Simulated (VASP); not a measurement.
# MnBr2 (R-3m) in VASP: single point with r2SCAN+U

Aim: the single point of MnBr2 with r2SCAN+U.

Program: VASP 6.6.1. These are calculated values, not measurements. Logs are shortened: lines on timing, memory, paths and dates and some standing lists are left out, and cuts for length are marked.

### Step 1. The cell of the first run

The structure is trigonal, space group R-3m (No. 166). The conventional cell has a = 3.720 Å, b = 3.720 Å, c = 18.880 Å, α = 90.00°, β = 90.00°, γ = 120.00°. Mn (site symmetry -3m) has 6 Br at 2.56 Å within 3.4 Å. Br (site symmetry 3m) has 3 Mn at 2.56 Å and 9 Br at 3.51 to 3.72 Å within 3.8 Å.

### Step 2. Single point, r2SCAN+U

POSCAR

```
MnBr2
1.0
    3.7198196905     -0.0000002712     -0.0000000983
   -1.8599096104      3.2214584851     -0.0000009726
    0.0000000097     -2.1476369036      6.2933461674
Mn Br
1 2
Direct
    0.0000000000      0.0000000000      0.0000000000
    0.2597594073      0.5195188146      0.7792782220
    0.7402405927      0.4804811854      0.2207217780
```

INCAR.step1

```
SYSTEM = MnBr2
PREC = Accurate
ENCUT = 550
ISMEAR = -1
SIGMA = 0.1
LREAL = .FALSE.
LASPH = .TRUE.
NELM = 200
LMAXMIX = 4
LDAU = .TRUE.
LDAUTYPE = 2
LDAUL = 2 -1
LDAUU = 4.63 0
LDAUJ = 0 0
NBANDS = 20
GGA = PE
ALGO = Normal
EDIFF = 1E-5
LWAVE = .TRUE.
LCHARG = .FALSE.
GGA_COMPAT = .FALSE.
```

INCAR.step2

```
SYSTEM = MnBr2
PREC = Accurate
ENCUT = 550
EDIFF = 1E-6
ISMEAR = -1
SIGMA = 0.1
LREAL = .FALSE.
LASPH = .TRUE.
NELM = 200
ALGO = Normal
ISIF = 2
LWAVE = .FALSE.
LCHARG = .FALSE.
LMAXMIX = 4
LDAU = .TRUE.
LDAUTYPE = 2
LDAUL = 2 -1
LDAUU = 4.63 0
LDAUJ = 0 0
LDAUPRINT = 1
METAGGA = R2SCAN
LMIXTAU = .TRUE.
NBANDS = 20
ISTART = 1
GGA_COMPAT = .FALSE.
```

KPOINTS

```
Automatic mesh
0
G
  6 6 6
  0 0 0
```

Potentials or basis: VASP PAW PBE potentials, release 64 (Mn_pv, Br).

On the command line:

```sh
> cat potpaw_PBE.64/Mn_pv/POTCAR potpaw_PBE.64/Br/POTCAR > POTCAR
> cp INCAR.step1 INCAR
> mpirun -np 1 vasp_std > vasp.out
> cp INCAR.step2 INCAR
> mpirun -np 1 vasp_std > vasp.out
```

OUTCAR:

```text
SYSTEM = MnBr2
   PREC = Accurate
   ENCUT = 550
   EDIFF = 1E-6
   ISMEAR = -1
   LREAL = .FALSE.
   LASPH = .TRUE.
   NELM = 200
   ISIF = 2
   METAGGA = R2SCAN
   ISTART = 1

 ion  position               nearest neighbor table
   1  0.000  0.000  0.000-   2 2.56   3 2.56   3 2.56   2 2.56   2 2.56   3 2.56
   2  0.260  0.520  0.779-   1 2.56   1 2.56   1 2.56
   3  0.740  0.480  0.221-   1 2.56   1 2.56   1 2.56

  LATTYP: Found a trigonal (rhomboedric) cell.
 ALAT       =     6.6497030199
 COS(alpha) =     0.8435378540

  Lattice vectors:

 A1 = (   0.0000000097,  -2.1476369036,   6.2933461674)
 A2 = (   1.8599100898,   1.0738213103,   6.2933450965)
 A3 = (  -1.8599096007,   1.0738215815,   6.2933451948)

Analysis of symmetry for initial positions (statically):
=====================================================================
 Subroutine PRICEL returns:
 Original cell was already a primitive cell.

 Routine SETGRP: Setting up the symmetry group for a
 trigonal (rhombohedral) supercell.

 Subroutine GETGRP returns: Found 12 space group operations
 (whereof 12 operations were pure point group operations)
 out of a pool of 12 trial point group operations.

The static configuration has the point symmetry D_3d.

Analysis of symmetry for dynamics (positions and initial velocities):
=====================================================================
 Subroutine PRICEL returns:
 Original cell was already a primitive cell.

 Routine SETGRP: Setting up the symmetry group for a
 trigonal (rhombohedral) supercell.

 Subroutine GETGRP returns: Found 12 space group operations
 (whereof 12 operations were pure point group operations)
 out of a pool of 12 trial point group operations.

The dynamic configuration has the point symmetry D_3d.

[... 135 lines left out ...]
 non-spin polarized calculation
  energy-cutoff  :      550.00
  volume of cell :       75.41
 maximum number of plane-waves:      2224
   NGX = 15   NGY = 15   NGZ = 25

atom =   1  type =  1  l = 2

 onsite density matrix

spin component  1

  0.5467  0.0000  0.0000 -0.4008 -0.0000
  0.0000  0.4864 -0.0000  0.0000 -0.4008
  0.0000 -0.0000  0.4782 -0.0000  0.0000
 -0.4008  0.0000 -0.0000  0.4864 -0.0000
 -0.0000 -0.4008  0.0000 -0.0000  0.5467

spin component  2

  0.5467  0.0000  0.0000 -0.4008 -0.0000
  0.0000  0.4864 -0.0000  0.0000 -0.4008
  0.0000 -0.0000  0.4782 -0.0000  0.0000
 -0.4008  0.0000 -0.0000  0.4864 -0.0000
 -0.0000 -0.4008  0.0000 -0.0000  0.5467

 occupancies and eigenvectors

  o =  0.1146  v =  0.5676  0.4038 -0.0000  0.6119  0.3746  0.0000  0.0000  0.0000  0.0000  0.0000      0.0000  0.0000  0.0000  0.0000  0.0000  0.0000  0.0000  0.0000  0.0000  0.0000
  o =  0.1146  v =  0.0000  0.0000  0.0000  0.0000  0.0000  0.5676  0.4038 -0.0000  0.6119  0.3746      0.0000  0.0000  0.0000  0.0000  0.0000  0.0000  0.0000  0.0000  0.0000  0.0000
  o =  0.1146  v =  0.3746 -0.6119  0.0000  0.4038 -0.5676  0.0000  0.0000  0.0000  0.0000  0.0000      0.0000  0.0000  0.0000  0.0000  0.0000  0.0000  0.0000  0.0000  0.0000  0.0000
  o =  0.1146  v =  0.0000  0.0000  0.0000  0.0000  0.0000  0.3746 -0.6119  0.0000  0.4038 -0.5676      0.0000  0.0000  0.0000  0.0000  0.0000  0.0000  0.0000  0.0000  0.0000  0.0000
  o =  0.4782  v =  0.0000 -0.0000 -1.0000 -0.0000  0.0000  0.0000  0.0000  0.0000  0.0000  0.0000      0.0000  0.0000  0.0000  0.0000  0.0000  0.0000  0.0000  0.0000  0.0000  0.0000
  o =  0.4782  v =  0.0000  0.0000  0.0000  0.0000  0.0000  0.0000 -0.0000 -1.0000 -0.0000  0.0000      0.0000  0.0000  0.0000  0.0000  0.0000  0.0000  0.0000  0.0000  0.0000  0.0000
  o =  0.9184  v =  0.0000  0.0000  0.0000  0.0000  0.0000 -0.6906 -0.2284  0.0000  0.6406  0.2462      0.0000  0.0000  0.0000  0.0000  0.0000  0.0000  0.0000  0.0000  0.0000  0.0000
  o =  0.9184  v = -0.6906 -0.2284  0.0000  0.6406  0.2462  0.0000  0.0000  0.0000  0.0000  0.0000      0.0000  0.0000  0.0000  0.0000  0.0000  0.0000  0.0000  0.0000  0.0000  0.0000
  o =  0.9184  v =  0.0000  0.0000  0.0000  0.0000  0.0000  0.2462 -0.6406  0.0000 -0.2284  0.6906      0.0000  0.0000  0.0000  0.0000  0.0000  0.0000  0.0000  0.0000  0.0000  0.0000
  o =  0.9184  v =  0.2462 -0.6406  0.0000 -0.2284  0.6906  0.0000  0.0000  0.0000  0.0000  0.0000      0.0000  0.0000  0.0000  0.0000  0.0000  0.0000  0.0000  0.0000  0.0000  0.0000

 number of electron      26.9999994 magnetization

 Free energy of the ion-electron system (eV)
  ---------------------------------------------------
  ext. energy  EPLUGINS =         0.00000000
  ---------------------------------------------------
  free energy    TOTEN  =       -38.65651479 eV

  energy without entropy =      -38.53527815  energy(sigma->0) =      -38.59589647

 E-fermi :   2.5816     XC(G=0):  -9.4651

 val. band max:        2.5800345394   @ k =  -0.0000   0.0000   0.1667
 cond. band min:       2.6031684693   @ k =  -0.0000   0.0000   0.3333
 fundamental gap:      0.0231339299
 Fermi energy:         2.5815760202

 k-point     1 :       0.0000    0.0000    0.0000
  band No.  band energies     occupation
      1     -46.8041      2.00000
      2     -46.4348      2.00000
      3     -46.4347      2.00000
      4     -14.1020      2.00000
      5     -13.1984      2.00000
      6      -3.0705      2.00000
[... 541 lines left out ...]
     19      10.2888      0.00000
     20      10.6941      0.00000

 [... further k-points ...]

------------------------ aborting loop because EDIFF is reached ----------------------------------------

  FORCE on cell =-STRESS in cart. coord.  units (eV):
  Direction    XX          YY          ZZ          XY          YZ          ZX
  --------------------------------------------------------------------------------------
  -------------------------------------------------------------------------------------
  Total        0.3276606      0.3276606      0.3408332     -0.0000000      0.0000000      0.0000000
  in kB        6.9611149      6.9611149      7.2409663     -0.0000000      0.0000001      0.0000000
  external PRESSURE =       7.0543987 kB  Pullay stress =       0.0000000 kB

 VOLUME and BASIS-vectors are now :
 -----------------------------------------------------------------------------
  energy-cutoff  :      550.00
  volume of cell :       75.41
      direct lattice vectors                 reciprocal lattice vectors
     3.719819691 -0.000000271 -0.000000098     0.268830247  0.155209206  0.052965943
    -1.859909610  3.221458485 -0.000000973     0.000000025  0.310418450  0.105931900
     0.000000010 -2.147636904  6.293346167     0.000000004  0.000000050  0.158897998

 POSITION                                       TOTAL-FORCE (eV/Angst)
 -----------------------------------------------------------------------------------
      0.00000      0.00000      0.00000         0.000000      0.000000      0.000000
      0.00000      0.00000      4.90427        -0.000000     -0.000000     -0.119360
      1.85991      1.07382      1.38908         0.000000      0.000000      0.119360
 -----------------------------------------------------------------------------------
    total drift:                                0.000000      0.000000     -0.000000

  FREE ENERGIE OF THE ION-ELECTRON SYSTEM (eV)
  ---------------------------------------------------
  free  energy   TOTEN  =       -38.6565147884 eV

  energy  without entropy=      -38.5352781501  energy(sigma->0) =      -38.59589647
```

OUTCAR.step1:

```text
SYSTEM = MnBr2
   PREC = Accurate
   ENCUT = 550
   ISMEAR = -1
   LREAL = .FALSE.
   LASPH = .TRUE.
[... 780 lines left out ...]
      0.00000      0.00000      0.00000         0.000000      0.000000     -0.000000
      0.00000      0.00000      4.90427         0.000000      0.000000      0.005622
      1.85991      1.07382      1.38908        -0.000000     -0.000000     -0.005622
 -----------------------------------------------------------------------------------
    total drift:                                0.000000      0.000000     -0.000000

  FREE ENERGIE OF THE ION-ELECTRON SYSTEM (eV)
  ---------------------------------------------------
  free  energy   TOTEN  =        -9.0341729322 eV

  energy  without entropy=       -8.9119526673  energy(sigma->0) =       -8.97306280
```

It took 7.6 min on 1 thread of Intel Xeon 8259CL, shared host; peak memory 0.23 GiB.

Results:

```yaml
Free_energy: -38.6565 eV
Pressure: 0.7 GPa
Largest_force: 0.119 eV/Å
Band_gap_on_the_k_mesh: zero (an odd number of electrons rules out a gap without spin polarisation)
```

Forces in eV/Å, atoms in the order of the input:
```
Mn   0.000  0.000  0.000
Br   0.000  0.000 -0.119
Br   0.000  0.000  0.119
```

Eigenvalues of the final occupation matrices:
| site | spin | trace | eigenvalues |
| --- | --- | --- | --- |
| site 1 d | 1 | 2.54 | 0.11 0.11 0.48 0.92 0.92 |
| site 1 d | 2 | 2.54 | 0.11 0.11 0.48 0.92 0.92 |

Caveat: the PAW data sets were made with another functional, which shifts forces and pressure a little; an odd number of electrons without spin polarisation forces a metal; a magnetic or distorted state may lie lower; the run has no spin polarisation; U without spin polarisation on a metal has little footing.
